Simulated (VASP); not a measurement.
# SrGaSnH (P1) in VASP: single point with r2SCAN

Aim: the single point of SrGaSnH with r2SCAN.

Everything below comes from runs of VASP 6.6.1. Logs are shortened: lines on timing, memory, paths and dates and some standing lists are left out, and cuts for length are marked.

### Step 1. The cell of the first run

The typed cell holds 4 atoms: a = 4.315 Å, b = 4.422 Å, c = 5.129 Å, α = 90.32°, β = 89.59°, γ = 58.76°.

### Step 2. Single point, r2SCAN

Input file POSCAR:

```
SrGaSnH
1.0
    2.0893417000      3.7752931800      0.0158367700
   -2.1973496400      3.8376517700     -0.0122147200
    0.0331360700      0.0024701800      5.1293281700
H Sn Sr Ga
1 1 1 1
Direct
    0.6863380000      0.6578720000      0.9484130000
    0.3336710000      0.3102350000      0.4503430000
    0.9254090000      0.0674550000      0.0217290000
    0.5902730000      0.7351850000      0.5343830000
```

Input file INCAR.step1:

```
SYSTEM = SrGaSnH
PREC     = Accurate       ! precision mode
ENCUT    = 550            ! plane-wave cutoff, eV
ISMEAR   = -1             ! smearing method
SIGMA    = 0.1            ! smearing width, eV
LREAL    = .FALSE.        ! projectors in reciprocal space
LASPH    = .TRUE.         ! aspherical terms in the spheres
NELM     = 120            ! most SCF steps
NBANDS   = 27             ! bands
GGA      = PE             ! functional
ALGO     = Normal         ! electronic algorithm
EDIFF    = 1E-5           ! SCF threshold, eV
LWAVE    = .TRUE.         ! write WAVECAR
LCHARG   = .FALSE.        ! write CHGCAR
GGA_COMPAT= .FALSE.
```

Input file INCAR.step2:

```
SYSTEM = SrGaSnH
PREC     = Accurate       ! precision mode
ENCUT    = 550            ! plane-wave cutoff, eV
EDIFF    = 1E-6           ! SCF threshold, eV
ISMEAR   = -1             ! smearing method
SIGMA    = 0.1            ! smearing width, eV
LREAL    = .FALSE.        ! projectors in reciprocal space
LASPH    = .TRUE.         ! aspherical terms in the spheres
NELM     = 120            ! most SCF steps
ALGO     = Normal         ! electronic algorithm
ISIF     = 2              ! what is computed and relaxed
LWAVE    = .FALSE.        ! write WAVECAR
LCHARG   = .TRUE.         ! write CHGCAR
METAGGA  = R2SCAN         ! meta-GGA
LMIXTAU  = .TRUE.       
LELF     = .TRUE.         ! ELF
LVHAR    = .TRUE.       
NBANDS   = 27             ! bands
ISTART   = 1            
GGA_COMPAT= .FALSE.
```

Input file KPOINTS:

```
Automatic mesh
0
Gamma
  5 5 4
  0.5 0.5 0
```

Potentials or basis: VASP PAW PBE potentials, release 64 (H, Sn_d, Sr_sv, Ga_d).

Launch:

```
$ cat potpaw_PBE.64/H/POTCAR potpaw_PBE.64/Sn_d/POTCAR potpaw_PBE.64/Sr_sv/POTCAR potpaw_PBE.64/Ga_d/POTCAR > POTCAR
$ cp INCAR.step1 INCAR
$ mpirun -np 1 vasp_std > vasp.out
$ cp INCAR.step2 INCAR
$ mpirun -np 1 vasp_std > vasp.out
```

OUTCAR:

```text
SYSTEM = SrGaSnH
   PREC = Accurate
   ENCUT = 550
   EDIFF = 1E-6
   ISMEAR = -1
   LREAL = .FALSE.
   LASPH = .TRUE.
   NELM = 120
   ISIF = 2
   METAGGA = R2SCAN
   ISTART = 1

 ion  position               nearest neighbor table
   1  0.686  0.658  0.948-   3 2.29   3 2.53   3 2.83
   2  0.334  0.310  0.450-   4 2.23   4 2.66   4 2.78   3 3.09   3 3.33   3 3.63   3 3.68   3 3.84
                             3 4.07
   3  0.925  0.067  0.022-   1 2.29   1 2.53   1 2.83   2 3.09   2 3.33   4 3.48   4 3.57   4 3.57
                             4 3.62   4 3.63   2 3.63   4 3.65   2 3.68   2 3.84   2 4.07
   4  0.590  0.735  0.534-   2 2.23   2 2.66   2 2.78   3 3.48   3 3.57   3 3.57   3 3.62   3 3.63
                             3 3.65

  LATTYP: Found a triclinic cell.
 ALAT       =     4.2872366536
 B/A-ratio  =     1.0314858800
 C/A-ratio  =     1.1964433526
 COS(alpha) =     0.0055540401
 COS(beta)  =     0.0129950434
 COS(gamma) =     0.5094652225

  Lattice vectors:

 A1 = (  -4.2866913400,   0.0623585900,  -0.0280514900)
 A2 = (  -2.1973496400,   3.8376517700,  -0.0122147200)
 A3 = (  -0.0331360700,  -0.0024701800,  -5.1293281700)

Analysis of symmetry for initial positions (statically):
=====================================================================
 Subroutine PRICEL returns:
 Original cell was already a primitive cell.

 Routine SETGRP: Setting up the symmetry group for a
 triclinic supercell.

 Subroutine GETGRP returns: Found  1 space group operations
 (whereof  1 operations were pure point group operations)
 out of a pool of  2 trial point group operations.

The static configuration has the point symmetry C_1 .

Analysis of symmetry for dynamics (positions and initial velocities):
=====================================================================
 Subroutine PRICEL returns:
 Original cell was already a primitive cell.

 Routine SETGRP: Setting up the symmetry group for a
 triclinic supercell.

 Subroutine GETGRP returns: Found  1 space group operations
 (whereof  1 operations were pure point group operations)
 out of a pool of  2 trial point group operations.

The dynamic configuration has the point symmetry C_1 .

 Subroutine INISYM returns: Found  1 space group operations
 (whereof  1 operations are pure point group operations),
 and found     1 'primitive' translations

----------------------------------------------------------------------------------------

                                     Primitive cell

  volume of cell :      83.6753

  direct lattice vectors                    reciprocal lattice vectors
[... 89 lines left out ...]
   ENCUT  =  550.0 eV  40.42 Ry    6.36 a.u.   8.25  8.46  9.81*2*pi/ulx,y,z
   NELM   =    120;   NELMIN=  2; NELMDL=  0     # of ELM steps
   EDIFF  = 0.1E-05   stopping-criterion for ELM
   LREAL  =      F    real-space projection
   EDIFFG = 0.1E-04   stopping-criterion for IOM
   NSW    =      0    number of steps for IOM
   IBRION =     -1    ionic relax: 0-MD 1-quasi-New 2-CG
   NFREE  =      0    steps in history (QN), initial steepest desc. (CG)
   ISIF   =      2    stress and relaxation
   ISYM   =      2    0-nonsym 1-usesym 2-fastsym
   POTIM  = 0.5000    time-step for ionic-motion
   TEBEG  =    0.0;   TEEND  =   0.0 temperature during run
   PSTRESS=    0.0 pullay stress
   NELECT =      38.0000    total number of electrons
   NUPDOWN=      -1.0000    fix difference up-down
   EMIN   =  10.00;   EMAX   =-10.00  energy-range for DOS
   EFERMI =   0.00;   METHOD = LEGACY
   ISMEAR =    -1;   SIGMA  =   0.10  broadening in eV -4-tet -1-fermi 0-gaus
   EFERMI_NEDOS =   21; number of points for ismear=-14 and -15
   IALGO  =     38    algorithm
   IMIX   =      4    mixing-type and parameters
     AMIX     =   0.40;   BMIX     =  1.00
     AMIX_MAG =   1.60;   BMIX_MAG =  1.00
  volume/ion in A,a.u.               =      20.92       141.17
  Fermi-wavevector in a.u.,A,eV,Ry     =   1.258356  2.377949 21.544288  1.583460
  Thomas-Fermi vector in A             =   2.391970
   LORBIT       =      0    0 simple, 1 ext, 2 COOP (PROOUT), +10 PAW based schemes
   METAGGA = R2SCAN    functional components
   LHFCALC =     F    Hartree Fock is set to
   AEXX    =    0.0000 exact exchange contribution
   IVDW    =     0    specifies the selected vdW correction
   LEPSILON=     F    determine dielectric tensor
   LRPA    =     F    only Hartree local field effects (RPA)
 non-spin polarized calculation
  energy-cutoff  :      550.00
  volume of cell :       83.68
 maximum number of plane-waves:      2463
 NGX is ok and might be reduce to    36
   NGX = 17   NGY = 17   NGZ = 19

 number of electron      38.0000002 magnetization

 Free energy of the ion-electron system (eV)
  ---------------------------------------------------
  ext. energy  EPLUGINS =         0.00000000
  ---------------------------------------------------
  free energy    TOTEN  =       -55.55312877 eV

  energy without entropy =      -55.54675871  energy(sigma->0) =      -55.54994374

 E-fermi :   5.2263     XC(G=0): -10.4174

 val. band max:        5.0508159046   @ k =  -0.1000  -0.1000   0.2500
 cond. band min:       5.4457614557   @ k =   0.1000   0.5000   0.0000
 fundamental gap:      0.3949455510
 Fermi energy:         5.2262576276

 k-point     1 :       0.1000    0.1000    0.0000
  band No.  band energies     occupation
      1     -31.8458      2.00000
      2     -17.0770      2.00000
      3     -16.9315      2.00000
      4     -16.8431      2.00000
      5     -16.7801      2.00000
      6     -16.7709      2.00000
[... 709 lines left out ...]
     26      11.5313      0.00000
     27      12.5544      0.00000

 [... further k-points ...]
[... 5 lines left out ...]
  --------------------------------------------------------------------------------------
  -------------------------------------------------------------------------------------
  Total        7.5899691      3.1800126      1.1277878     -3.2502118     -1.5774035      0.5423959
  in kB      145.3293535     60.8894669     21.5943799    -62.2336097    -30.2034204     10.3855547
  external PRESSURE =      75.9377334 kB  Pullay stress =       0.0000000 kB

 VOLUME and BASIS-vectors are now :
 -----------------------------------------------------------------------------
  energy-cutoff  :      550.00
  volume of cell :       83.68
      direct lattice vectors                 reciprocal lattice vectors
     2.089341700  3.775293180  0.015836770     0.235249910  0.134693552 -0.001584608
    -2.197349640  3.837651770 -0.012214720    -0.231426476  0.128071189  0.001433366
     0.033136070  0.002470180  5.129328170    -0.001277440 -0.000110883  0.194965611

 POSITION                                       TOTAL-FORCE (eV/Angst)
 -----------------------------------------------------------------------------------
      0.01985      5.11815      4.86756        -0.621728      0.012810     -0.513928
      0.03038      2.45139      2.31145        -5.063059      2.264649     -0.187636
      1.78599      3.75261      0.12529         0.977644     -0.003304     -1.046778
     -0.36447      5.05116      2.74139         4.707143     -2.274155      1.748342
 -----------------------------------------------------------------------------------
    total drift:                               -0.002628     -0.002701     -0.005194

  FREE ENERGIE OF THE ION-ELECTRON SYSTEM (eV)
  ---------------------------------------------------
  free  energy   TOTEN  =       -55.5531287662 eV

  energy  without entropy=      -55.5467587133  energy(sigma->0) =      -55.54994374
```

Run time: 4.8 min. Hardware: 1 thread of Intel Xeon (Emerald Rapids), shared host; peak memory 0.34 GiB.

What came out:

| Quantity | Value |
| --- | --- |
| Free energy | -55.5531 eV |
| Pressure | 7.6 GPa |
| Largest force | 5.550 eV/Å |
| Band gap on the k mesh | 0.40 eV (least direct gap 1.09 eV) |

Forces on the atoms (eV/Å):
```
H   -0.622  0.013 -0.514
Sn  -5.063  2.265 -0.188
Sr   0.978 -0.003 -1.047
Ga   4.707 -2.274  1.748
```

Levels at points of the mesh, in eV from the valence-band top:
```
           k point  band 17  band 18  band 19  band 20  band 21  band 22
(0.50, 0.50, 0.00)    -3.22    -1.86    -1.21     0.45     1.66     2.97
(0.50, 0.50, 0.50)    -4.37    -2.01    -1.64     1.13     2.74     3.85
```

Caveat: the stress differs along the axes, from 2 to 15 GPa; the PAW data sets were made with another functional, which shifts forces and pressure a little; spin-orbit coupling is left out, which moves the levels of the heavy elements; a shifted mesh leaves out Γ, where band edges can lie. A k mesh can miss the band edges.
